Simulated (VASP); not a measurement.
A run of VASP 6.6.1 is set up as follows.

Contents of INCAR:

```
SYSTEM = TeMoS
PREC = Accurate ; ENCUT = 520
EDIFF = 1E-6 ; ISMEAR = 0
SIGMA = 0.05 ; LREAL = .FALSE.
LASPH = .TRUE. ; NELM = 100
ALGO = Fast ; ISIF = 2
LWAVE = .FALSE. ; LCHARG = .FALSE.
LDIPOL = .TRUE. ; IDIPOL = 3
DIPOL = 0.5 0.5 0.283 ; GGA = PE
IVDW = 12 ; NBANDS = 20
```

The input KPOINTS:

```
Automatic mesh
0
G
  9 9 1
  0 0 0
```

File POSCAR:

```
TeMoS
1.0
    3.3271967821      0.0000000000      0.0000000000
   -1.6635983910      2.8814369367      0.0000000000
    0.0000000000      0.0000000000     20.3896111321
Mo S Te
1 1 1
Direct
    0.0000000000      0.0000000000      0.2898906603
    0.3333333333      0.6666666667      0.3624204054
    0.3333333333      0.6666666667      0.1961783368
```

Potentials or basis: VASP PAW PBE potentials, release 64 (Mo_sv, S, Te).

The run is started by

```console
$ cat potpaw_PBE.64/Mo_sv/POTCAR potpaw_PBE.64/S/POTCAR potpaw_PBE.64/Te/POTCAR > POTCAR
$ mpirun -np 1 vasp_std > vasp.out
```

Task: Estimate the dispersion energy per atom.

Result: -0.361 eV.

Task: Predict the band gap on the k mesh.

Result: 1.20 eV, indirect (least direct gap 1.51 eV).

Task: What does it give for the largest force?

Result: 0.018 eV/Å.

Forces on the atoms (eV/Å):
```
Mo   0.000  0.000  0.018
S    0.000  0.000 -0.009
Te   0.000  0.000 -0.010
```

Caveat: spin-orbit coupling is left out, which moves the levels of the heavy elements.

The PBE+D3(BJ) single point behind this (3 atoms in its input) took 60 s (wall time) on one MPI rank of Intel Xeon 6975P-C (Granite Rapids). The host was shared, so the time is rough.
